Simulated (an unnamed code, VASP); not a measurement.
**One calculation of Nb2NF2, two programs**

```
CELL_PARAMETERS angstrom
3.25670 0.00000 0.00000
-1.62835 2.82039 0.00000
0.00000 0.00000 34.00000
ATOMIC_POSITIONS crystal
Nb 0.33333 0.66667 0.52984
Nb 0.66667 0.33333 0.47016
N 0.00000 0.00000 0.50000
F 0.66667 0.33333 0.56862
F 0.33333 0.66667 0.43138
```

The cell was built by a generator and needn't be a form met in nature.

Alike in both runs: functional PBE; dispersion D3(BJ); k mesh 9 × 9 × 1; occupations gaussian, width 0.1 eV; no spin polarisation.

The unnamed code relaxed the structure, and its values are those at the end. VASP's run is a single point on that final structure, the one shown.

|  | VASP | unnamed code |
| --- | --- | --- |
| version | VASP 6.6.1 | unnamed code |
| potentials or method | VASP PAW PBE potentials, release 64 (Nb_sv, N, F) | scalar-relativistic, plane waves, PAW |
| plane-wave cutoff (eV) | 520 | 420 |
| valence electrons in the cell | 45 | 45 |

|  | VASP | unnamed code | unnamed code less VASP |
| --- | --- | --- | --- |
| gap on the k mesh at the Fermi level (eV) | none | none | - |
| rms of the force components (eV/Å) | 0.008 | 0.000 | -0.0075 |
| work function, face that differs most (eV) | 3.86 | 3.91 | +0.051 |

A gap of «none» marks a metal or a gap that the smearing closes. The functional is the same, so the differences come from potentials, cutoffs and numerics.

Caveats: an odd number of electrons without spin polarisation forces a metal; a magnetic or distorted state may lie lower.

Cost of the runs:

- unnamed code: 113 s of wall time on 1 thread of an Intel Xeon Platinum 8259CL (Skylake/Cascade Lake), started by `dft run input.yaml --threads 1 --pin off --max-ram 3072MiB --backend cpu --events-out ev --progress --plain --runs-dir out`.

Each time is that of a single run on a shared host, so it is rough. The unnamed code's time covers its whole relaxation, of 12 steps. The unnamed code was a development build. These times show the scale of the cost.
